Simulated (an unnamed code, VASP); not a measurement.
**Be2TeF: VASP beside the unnamed code**

The input INCAR:

```
ALGO     = Normal         # electronic algorithm
EDIFF    = 1E-7           # SCF threshold, eV
EDIFFG   = -0.01          # ionic threshold
ENCUT    = 600            # plane-wave cutoff, eV
GGA      = PE             # functional
IBRION   = 2              # ionic algorithm
ISIF     = 3              # what is computed and relaxed
ISMEAR   = 0              # smearing method
LASPH    = True           # aspherical terms in the spheres
LCHARG   = False          # write CHGCAR
LREAL    = False          # projectors in reciprocal space
LWAVE    = False          # write WAVECAR
NELM     = 100            # most SCF steps
NSW      = 100            # ionic steps
PREC     = Accurate       # precision mode
SIGMA    = 0.1            # smearing width, eV
```

Contents of KPOINTS:

```
k-points
0
Gamma
  15 15 10
```

Contents of POSCAR:

```
Be2TeF
1.0
    3.9768317615      0.0000000000      0.0000000000
   -1.9884158807      3.4440373320      0.0000000000
    0.0000000000      0.0000000000      5.3466014877
Be Te F
2 1 1
Direct
    0.0000000000      0.0000000000      0.4246484008
    0.3333333333      0.6666666667      0.7730715491
    0.0000000000      0.0000000000      0.9408694396
    0.3333333333      0.6666666667      0.4821295005
```

Input for the unnamed code:

```yaml
crystal:
  lattice:
    - [3.9768317615, 0.0, 0.0]
    - [-1.9884158807, 3.444037332, 0.0]
    - [0.0, 0.0, 5.3466014877]
  atoms:
    - { symbol: Be, position: [0.0, 0.0, 0.4246484008] }
    - { symbol: Be, position: [0.3333333333, 0.6666666667, 0.7730715491] }
    - { symbol: Te, position: [0.0, 0.0, 0.9408694396] }
    - { symbol: F, position: [0.3333333333, 0.6666666667, 0.4821295005] }
basis:
  ecutwfc: 420
kpoints:
  mp_grid: { grid: [15, 15, 10] }
hamiltonian:
  xc: pbe
scf:
  occupations: { method: gaussian, width: 0.1 }
output:
  forces: true
  stress: true
  eigenvalues: true
  write_density: true
  write_potential: true
  elf: true
  volumetric_format: npy
relax:
  adjacent_minimum: "off"
  f_tol: 0.01
  max_steps: 80
  cell: { stress_tol: 0.05 }
```

Alike in both runs: task relaxation of cell and atoms; functional PBE; k mesh 15 × 15 × 10; occupations gaussian, width 0.1 eV; no spin polarisation.

```csv
,VASP,unnamed code
version,VASP 6.6.1,unnamed code
potentials or method,"VASP PAW PBE potentials, release 64 (Be, Te, F)","scalar-relativistic, plane waves, PAW"
plane-wave cutoff (eV),600,420
valence electrons in the cell,17,27
```

```tsv
	VASP	unnamed code	unnamed code less VASP
gap on the k mesh at the Fermi level, each at its own relaxed structure (eV)	none	none	-
relaxed volume (Å³/atom)	18.53	18.68	+0.153
relaxed cell length with the largest relative difference (Å)	4.016	4.032	+0.0152
energy change over the relaxation (meV/atom)	-1	-1	-0.5
```

A gap of «none» marks a metal or a gap that the smearing closes. The two sets of potentials don't hold the same shells in valence.

Caveats: an odd number of electrons without spin polarisation forces a metal; a magnetic or distorted state may lie lower. Spin-orbit coupling is left out, which matters for the levels of Te.

How long it took:

|  | VASP | unnamed code |
| --- | --- | --- |
| wall time | not given | 256 s |
| run on | 1 core | 1 thread |
| processor | Intel Xeon Platinum 8259CL (Skylake/Cascade Lake) | Intel Xeon Platinum 8488C (Sapphire Rapids) |
| launch command | `mpirun -np 1 vasp_std > vasp.out` | `dft run input.yaml --threads 1 --pin off --max-ram 2048MiB --backend cpu --events-out ev --progress --plain --runs-dir out` |

Each time is that of a single run on a shared host, so it is rough. The unnamed code's time covers its whole relaxation, of 8 steps. The unnamed code was a development build.
